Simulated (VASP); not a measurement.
Runs of VASP 6.6.1 on AlBiH2. The cell holds a slab with vacuum, 4 atoms: a = 4.393 Å, b = 4.393 Å, c = 32.000 Å, α = 90.00°, β = 90.00°, γ = 120.00°. The cell was built by a generator and needn't be a form met in nature.

```csv
cell,k mesh,smearing,further INCAR settings,gap on the mesh (eV),largest force (eV/Å)
"P3m1, 133.69 Å³/atom",6 × 6 × 1,gaussian 0.1 eV,ALGO = Fast; EDIFF = 1e-06; NBANDS = 18,1.51,1.07
"P3m1, 144.78 Å³/atom",6 × 6 × 1,gaussian 0.1 eV,ALGO = Fast; EDIFF = 1e-07; NBANDS = 18,(a),0.01
the lower layer alone in the bilayer's cell,6 × 6 × 1,gaussian 0.05 eV,ALGO = Fast; EDIFF = 1e-07; NBANDS = 18,1.12,0.01
"P3m1, 144.74 Å³/atom",9 × 9 × 1,gaussian 0.02 eV,ALGO = Fast; EDIFF = 1e-06; NBANDS = 18,1.12,0.01
```

Alike in all rows: task single point; level PBE+D3(BJ); potentials or basis VASP PAW PBE potentials, release 64 (Al, Bi_d, H); no spin polarisation; cutoff (eV) 520.

Problem. Fill in the values left out.

Solution. (a) 1.11.

Caveats: spin-orbit coupling is left out, which as a rule narrows the gap of such compounds by several tenths of an eV.

A k mesh can miss the band edges, and the runs leave out spin-orbit coupling on Bi.

Run times: 4 timed runs behind this (PBE+D3(BJ) single point; inputs of 4 atoms) needed 2.4 to 4.5 min of wall time each, on one MPI rank of Intel Xeon Platinum 8488C (Sapphire Rapids). Launch command: `mpirun -np 1 vasp_std > vasp.out`. The hosts were shared with other jobs, which can slow a run.
